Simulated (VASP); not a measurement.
Method: LDA (Ceperley-Alder, Perdew-Zunger), VASP's LDA PAW potentials (set 64) (plane waves; VASP 6.6.1).

The input files of a VASP run:

INCAR:
```
ALGO=Normal
ISMEAR=0   # Gaussian
NELM=100   # most electronic steps
ISIF=2
LCHARG=.FALSE.
LREAL=.FALSE.
ENCUT=520   # plane-wave cut-off (eV)
PREC=Accurate
LORBIT=11   # lm-projected
LWAVE=.TRUE.
EDIFF=1E-6   # SCF stop (eV)
SYSTEM=C
LASPH=.TRUE.   # aspherical one-centre terms
SIGMA=0.05   # width (eV)
```

**POSCAR**
```
C
1
    3.5354896470     0.0000000000     0.0000000000
    0.0000000000     2.5004460483     0.0000000000
    0.0000000000     0.0000000000     2.4982404955
C
4
Direct
  0.9999550206   0.0000000000   0.0000000000
  0.2500449794   0.0000000000   0.5000000000
  0.4999550206   0.5000000000   0.5000000000
  0.7500449794   0.5000000000   0.0000000000
```

File KPOINTS:
```
kpoints
0
gamma
6 9 9
```

KPOINTS_OPT:
```
k-points along high-symmetry lines
15
Line-mode
Reciprocal
  0.000000   0.000000   0.000000 ! GAMMA
  0.500000   0.500000   0.000000 ! S

  0.000000   0.000000   0.000000 ! GAMMA
  0.000000   0.000000   0.500000 ! Z

  0.000000   0.000000   0.000000 ! GAMMA
  0.500000   0.000000   0.000000 ! X

  0.000000   0.000000   0.000000 ! GAMMA
  0.000000   0.500000   0.000000 ! Y

  0.000000   0.000000   0.000000 ! GAMMA
  0.500000   0.000000   0.500000 ! U

  0.000000   0.000000   0.000000 ! GAMMA
  0.000000   0.500000   0.500000 ! T

  0.500000   0.500000   0.000000 ! S
  0.500000   0.500000   0.500000 ! R

  0.000000   0.000000   0.500000 ! Z
  0.500000   0.500000   0.500000 ! R
```

POTCAR, in this order: C (LDA.64 set). Program: vasp_std.

The run wrote:

File OSZICAR:
```
       N       E                     dE             d eps       ncg     rms          rms(c)
DAV:   1     0.278717130036E+02    0.27872E+02   -0.88290E+03  2400   0.131E+03
DAV:   2    -0.399970885525E+02   -0.67869E+02   -0.62933E+02  3504   0.217E+02
DAV:   3    -0.421951399866E+02   -0.21981E+01   -0.21880E+01  3116   0.373E+01
DAV:   4    -0.422152450475E+02   -0.20105E-01   -0.20048E-01  2956   0.398E+00
DAV:   5    -0.422156556884E+02   -0.41064E-03   -0.41052E-03  3040   0.484E-01    0.834E+00
DAV:   6    -0.409363505670E+02    0.12793E+01   -0.89444E-01  2604   0.747E+00    0.485E+00
DAV:   7    -0.404913878514E+02    0.44496E+00   -0.10094E+00  2748   0.804E+00    0.107E+00
DAV:   8    -0.404907337658E+02    0.65409E-03   -0.18014E-02  2972   0.117E+00    0.447E-02
DAV:   9    -0.404907198723E+02    0.13894E-04   -0.21890E-04  2860   0.133E-01    0.240E-02
DAV:  10    -0.404907245069E+02   -0.46346E-05   -0.77493E-06  2964   0.239E-02    0.398E-03
DAV:  11    -0.404907241360E+02    0.37087E-06   -0.82551E-07  2064   0.778E-03
   1 F= -.40490724E+02 E0= -.40490724E+02  d E =-.117331E-19
       N       E                     dE             ncg
       N       E                     dE             ncg
```

File OUTCAR:
```
------------------------ aborting loop because EDIFF is reached ----------------------------------------
  FORCE on cell =-STRESS in cart. coord.  units (eV):
  Direction    XX          YY          ZZ          XY          YZ          ZX
  --------------------------------------------------------------------------------------
  Total        0.0271066     -0.0081382      0.1321654      0.0000000      0.0000000      0.0000000
  in kB        1.9664591     -0.5903891      9.5879754      0.0000000      0.0000000      0.0000000
  external PRESSURE =       3.6546818 kB  Pullay stress =       0.0000000 kB
  volume of cell :       22.09
      direct lattice vectors                 reciprocal lattice vectors
     3.535489647  0.000000000  0.000000000     0.282846253  0.000000000  0.000000000
     0.000000000  2.500446048  0.000000000     0.000000000  0.399928645  0.000000000
     0.000000000  0.000000000  2.498240496     0.000000000  0.000000000  0.400281719
 POSITION                                       TOTAL-FORCE (eV/Angst)
 -----------------------------------------------------------------------------------
      3.53533      0.00000      0.00000         0.008515      0.000000      0.000000
      0.88403      0.00000      1.24912        -0.008515      0.000000      0.000000
      1.76759      1.25022      1.24912         0.008515     -0.000000      0.000000
      2.65178      1.25022      0.00000        -0.008515     -0.000000      0.000000
 -----------------------------------------------------------------------------------
    total drift:                                0.000000      0.000000     -0.000000
  FREE ENERGIE OF THE ION-ELECTRON SYSTEM (eV)
  ---------------------------------------------------
  free  energy   TOTEN  =       -40.4907241360 eV

  energy  without entropy=      -40.4907241360  energy(sigma->0) =      -40.49072414

 total charge

# of ion       s       p       d       tot
------------------------------------------
    1        0.823   1.781   0.000   2.605
    2        0.823   1.781   0.000   2.605
    3        0.823   1.781   0.000   2.605
    4        0.823   1.781   0.000   2.605
--------------------------------------------------
tot          3.293   7.126   0.000  10.419
```
(Selected blocks of OUTCAR.)

The compound is C in the diamond structure. This is a periodic bulk cell, with no vacuum or surface, that stands for the inside of a (110) film at zero in-plane strain.
